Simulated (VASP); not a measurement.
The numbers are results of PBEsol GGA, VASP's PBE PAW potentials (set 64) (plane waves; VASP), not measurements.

The input files of a VASP run:

**INCAR**
```
SYSTEM = RbCrF6
PREC = Accurate
ENCUT = 400
EDIFF = 1E-6
NELM = 100
ALGO = Normal
LREAL = .FALSE.
LASPH = .TRUE.
ISMEAR = -1
SIGMA = 0.05
GGA = PS
LMAXMIX = 4
LWAVE = .FALSE.
LCHARG = .FALSE.
ISIF = 2
ISPIN = 2
LORBIT = 11
```

### POSCAR
```
RbCrF6
1
    3.7074100000     2.1404740000     2.4695430000
   -3.7074100000     2.1404740000     2.4695430000
    0.0000000000    -4.2809480000     2.4695430000
Rb Cr F
1 1 6
Direct
  0.0000000000   0.0000000000   0.0000000000
  0.5000000000   0.5000000000   0.5000000000
  0.7018800000   0.7939300000   0.4189400000
  0.2981200000   0.2060700000   0.5810600000
  0.4189400000   0.7018800000   0.7939300000
  0.5810600000   0.2981200000   0.2060700000
  0.7939300000   0.4189400000   0.7018800000
  0.2060700000   0.5810600000   0.2981200000
```

**KPOINTS**
```
Regular mesh
0
Gamma
3 3 3
0 0 0
```

POTCAR, in this order: Rb_sv Cr_pv F (PBE.64 set). Program: vasp_std. The INCAR's line for the spin-polarised start is left out here.

What will the output report for the number of irreducible k-points (NKPTS), largest plane-wave count, number of space-group operations, FFT grid (NGX, NGY, NGZ)?

- number of irreducible k-points (NKPTS): 6
- largest plane-wave count: 2152
- number of space-group operations: 6
- FFT grid (NGX, NGY, NGZ): 32 × 32 × 32

The structure comes from a computed database's RbCrF6 entry; how it stands against other phases isn't given here. The cell was not relaxed at this level. The k-mesh is coarse (spacing up to 0.43 per Å, 2π included), which matters for energies and forces, not for the set-up counts above: these follow exactly from the inputs.
